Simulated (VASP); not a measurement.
OSZICAR of a VASP run on AlB2 (AlB2 type):

**OSZICAR**
```
       N       E                     dE             d eps       ncg     rms          rms(c)
DAV:   1     0.655849528057E+01    0.65585E+01   -0.38930E+03  1600   0.870E+02
DAV:   2    -0.183928713178E+02   -0.24951E+02   -0.23784E+02  2160   0.123E+02
DAV:   3    -0.187791386100E+02   -0.38627E+00   -0.36999E+00  1960   0.176E+01
DAV:   4    -0.187807941344E+02   -0.16555E-02   -0.16556E-02  2456   0.917E-01
DAV:   5    -0.187807949152E+02   -0.78072E-06   -0.78091E-06  2056   0.134E-02    0.549E+00
DAV:   6    -0.173927315479E+02    0.13881E+01   -0.30829E+00  1784   0.103E+01    0.257E+00
DAV:   7    -0.171889742817E+02    0.20376E+00   -0.10983E+00  1968   0.613E+00    0.880E-01
DAV:   8    -0.171884013422E+02    0.57294E-03   -0.34435E-02  1712   0.167E+00    0.240E-01
DAV:   9    -0.171869156636E+02    0.14857E-02   -0.88211E-03  1912   0.555E-01    0.655E-02
DAV:  10    -0.171869160288E+02   -0.36522E-06   -0.12795E-04  2024   0.114E-01    0.311E-02
DAV:  11    -0.171869149722E+02    0.10565E-05   -0.14987E-05  2024   0.288E-02    0.387E-03
DAV:  12    -0.171869148539E+02    0.11830E-06   -0.23738E-07  2000   0.478E-03    0.138E-03
DAV:  13    -0.171869148201E+02    0.33874E-07   -0.12720E-07  1376   0.219E-03
   1 F= -.17186915E+02 E0= -.17186637E+02  d E =-.171869E+02
       N       E                     dE             d eps       ncg     rms          rms(c)
DAV:   1    -0.171869354829E+02   -0.20629E-04   -0.29430E-04  2200   0.151E-01    0.122E-02
DAV:   2    -0.171869290292E+02    0.64538E-05   -0.16260E-05  1992   0.278E-02    0.617E-03
DAV:   3    -0.171869278091E+02    0.12201E-05   -0.50854E-06  2000   0.139E-02    0.209E-03
DAV:   4    -0.171869276607E+02    0.14832E-06   -0.18957E-07  1592   0.359E-03    0.591E-04
DAV:   5    -0.171869276488E+02    0.11975E-07   -0.13969E-08   944   0.864E-04
   2 F= -.17186928E+02 E0= -.17186659E+02  d E =-.128287E-04
```

Task: Which electronic solver shows in the log?

Result: It is blocked Davidson (ALGO = Normal, or the opening steps of other solvers). The INCAR had ALGO = Normal.

Task: Can the final energy be trusted as converged?

Result: Self-consistency was reached. It stopped with EDIFF = 1E-7, NELM = 100, NSW = 30 and EDIFFG = -0.01 after 2 ionic steps (PW91 GGA, plane waves, VASP's PBE PAW potentials (set 64)).

The compound is AlB2 in the AlB2 type structure. This run relaxes the cell's shape and the atoms at fixed volume (ISIF = 4). Symmetry was kept, so distortions that lower it aren't found. The electron count is odd and the run is not spin-polarised, which forces a metal.
